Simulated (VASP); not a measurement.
OSZICAR of a VASP run on ZnNi (space group Pm-3m):

OSZICAR:
```
       N       E                     dE             d eps       ncg     rms          rms(c)
DAV:   1     0.861153216815E+02    0.86115E+02   -0.95506E+03  1792   0.189E+03
DAV:   2    -0.172723395155E+01   -0.87843E+02   -0.85576E+02  1687   0.279E+02
DAV:   3    -0.457646812545E+01   -0.28492E+01   -0.28387E+01  2023   0.655E+01
DAV:   4    -0.459715446703E+01   -0.20686E-01   -0.20685E-01  2114   0.469E+00
DAV:   5    -0.459751645635E+01   -0.36199E-03   -0.36199E-03  2017   0.540E-01    0.760E+00
DAV:   6    -0.461200600375E+01   -0.14490E-01   -0.43684E+00  1708   0.384E+01    0.563E+00
DAV:   7    -0.423998336462E+01    0.37202E+00   -0.20255E+00  1792   0.287E+01    0.362E+00
DAV:   8    -0.421916425870E+01    0.20819E-01   -0.10218E-01  2059   0.604E+00    0.119E+00
DAV:   9    -0.421686880449E+01    0.22955E-02   -0.61305E-03  2193   0.127E+00    0.109E-01
DAV:  10    -0.421694396492E+01   -0.75160E-04   -0.46144E-04  1971   0.251E-01    0.409E-02
DAV:  11    -0.421696797712E+01   -0.24012E-04   -0.66845E-05  2421   0.113E-01    0.196E-02
DAV:  12    -0.421696833707E+01   -0.35996E-06   -0.77886E-06  1785   0.565E-02
   1 F= -.42169683E+01 E0= -.42165508E+01  d E =-.125255E-02
```

### Question
Which electronic solver shows in the log?

### Answer
It is blocked Davidson (ALGO = Normal, or the opening steps of other solvers). The INCAR had ALGO = Normal.

### Question
How was spin treated?

### Answer
Without spin polarisation: there is no mag entry.

### Question
Can the final energy be trusted as converged?

### Answer
The calculation finished and met its thresholds. It stopped with EDIFF = 1E-6, NELM = 100 (PBE GGA + U (Dudarev), plane waves, VASP's PBE PAW potentials (set 64)).

The structure comes from a computed database's ZnNi entry (Pm-3m); how it stands against other phases isn't given here. The cell was not relaxed at this level. The run is one of a series of settings (LDAU = .TRUE., LDAUJ = 0 0, LDAUL = 2 2, LDAUTYPE = 2, LDAUU = 4.0 4.0 against the base run), some of them coarse on purpose. The run is not spin-polarised, so no magnetic state was tried.
